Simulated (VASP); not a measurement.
A convergence study with VASP on FeO (rock salt, AFM-II order): a few settings are varied, all else stays as given below, so the limit is that of these other settings. The cell's lengths are 1 % over those of the tabulated start and one atom is moved, so it is off equilibrium.

```xyz
4
Lattice="4.3733 2.1867 2.1867 2.1867 4.3733 2.1867 2.1867 2.1867 4.3733" Properties=species:S:1:pos:R:3 pbc="T T T"
Fe     0.0000     0.0000     0.0000
Fe     4.3733     4.3733     4.3733
O      2.1867     2.1866     2.1866
O      6.6206     6.5600     6.5600
```
Starting moments (μB, in the order of the record's atoms Fe Fe O O): 4.0 -4.0 0.0 0.0.

Level of theory: PBE GGA, VASP's PBE PAW potentials (set 64) (plane waves; VASP). The last row used: 700 eV cut-off, 7×7×7 Γ-centred mesh, Gaussian smearing of 0.050 eV, potentials Fe_pv O.

Energies of different potentials or hybrids have different zeros.

```
setting                      E (eV/atom)  pressure (GPa)  largest force (eV/Å)  plane waves
---------------------------  -----------  --------------  --------------------  -----------
ENCUT = 300, POTCAR Fe O         -7.5182          -43.95                 0.274          518
ENCUT = 400, POTCAR Fe O         -7.4450          -13.57                 0.251          775
ENCUT = 520, POTCAR Fe O         -7.4377           -8.40                 0.256         1135
ENCUT = 700, POTCAR Fe O         -7.4399           -8.61                 0.257         1780
ENCUT = 900, POTCAR Fe O      (withheld)      (withheld)                 0.256         2591
ENCUT = 300, POTCAR Fe_pv O      -7.5268          -45.80                 0.266          518
ENCUT = 400, POTCAR Fe_pv O   (withheld)      (withheld)            (withheld)          775
ENCUT = 520, POTCAR Fe_pv O      -7.4513           -8.48                 0.256         1135
ENCUT = 700, POTCAR Fe_pv O      -7.4537           -8.71                 0.256         1780
```

**Question.** Some entries are withheld; supply them.

**Answer.** 
- ENCUT = 400, POTCAR Fe_pv O, E (eV/atom): -7.4583
- ENCUT = 400, POTCAR Fe_pv O, pressure (GPa): -14.14
- ENCUT = 400, POTCAR Fe_pv O, largest force (eV/Å): 0.249
- ENCUT = 900, POTCAR Fe O, E (eV/atom): -7.4403
- ENCUT = 900, POTCAR Fe O, pressure (GPa): -8.33

Left out are rungs that failed or repeat a setting and relaxations that didn't move; long series are thinned to 24 rows.

The compound is FeO in the rock salt, AFM-II order structure. The cell was not relaxed at this level, it is distorted from the ideal structure. The spin order is the one that the start imposed; others were not tried in this run.
